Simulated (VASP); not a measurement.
All values below come from PBEsol GGA, VASP's PBE PAW potentials (set 64) (plane waves; VASP).

VASP ran on this input.

POSCAR:
```
WSi2
1
   -1.5897930972     1.5897930972     3.8885629883
    1.5897930972    -1.5897930972     3.8885629883
    1.5897930972     1.5897930972    -3.8885629883
Si W
2 1
Direct
  0.6658305419   0.6658305419   1.0000000000
  0.3341694581   0.3341694581   0.0000000000
  1.0000000000   1.0000000000   0.0000000000
```

### INCAR
```
SYSTEM = WSi2
PREC = Accurate
ENCUT = 500
EDIFF = 1E-6
NELM = 100
ALGO = Normal
LREAL = .FALSE.
LASPH = .TRUE.
ISMEAR = 1
SIGMA = 0.1
GGA = PS
LMAXMIX = 6
LWAVE = .FALSE.
LCHARG = .FALSE.
IBRION = 2
ISIF = 3
NSW = 40
EDIFFG = -0.02
PSTRESS = 50
```

KPOINTS:
```
Automatic mesh
0
Gamma
13 13 13
0 0 0
```

POTCAR, in this order: Si W_sv (PBE.64 set). Program: vasp_std.

Unless said otherwise, spin-orbit coupling is left out, though it shifts the bands of the heavy elements here.

Problem. What does the run give for the energy per atom (σ→0), volume per atom, band gap (on the k-mesh)?

Solution. 
```yaml
energy per atom (σ→0): -8.876 eV/atom
band gap (on the k-mesh): none (metal, semimetal or under 0.01 eV)
volume_per_atom: 13.11 Å^3/atom
```

File OSZICAR:
```
...
DAV:  12    -0.266273873723E+02   -0.12406E-07   -0.99238E-07  4452   0.790E-03
   1 F= -.25400542E+02 E0= -.25400506E+02  d E =-.254005E+02
       N       E                     dE             d eps       ncg     rms          rms(c)
DAV:   1    -0.266277970621E+02   -0.40970E-03   -0.95532E-03  6769   0.977E-01    0.849E-02
DAV:   2    -0.266275784754E+02    0.21859E-03   -0.42970E-04  7084   0.169E-01    0.438E-02
DAV:   3    -0.266275133573E+02    0.65118E-04   -0.17434E-04  7525   0.102E-01    0.134E-02
DAV:   4    -0.266275127209E+02    0.63636E-06   -0.83402E-06  6377   0.233E-02
   2 F= -.25400550E+02 E0= -.25400514E+02  d E =-.802250E-05
```

The compound is WSi2 in the MoSi2 type structure. This run relaxes it under an external pressure of 5 GPa. The F and E0 in OSZICAR's summary lines therefore include the pressure–volume term, while the energy per atom given above leaves it out. Symmetry was kept, so distortions that lower it aren't found.
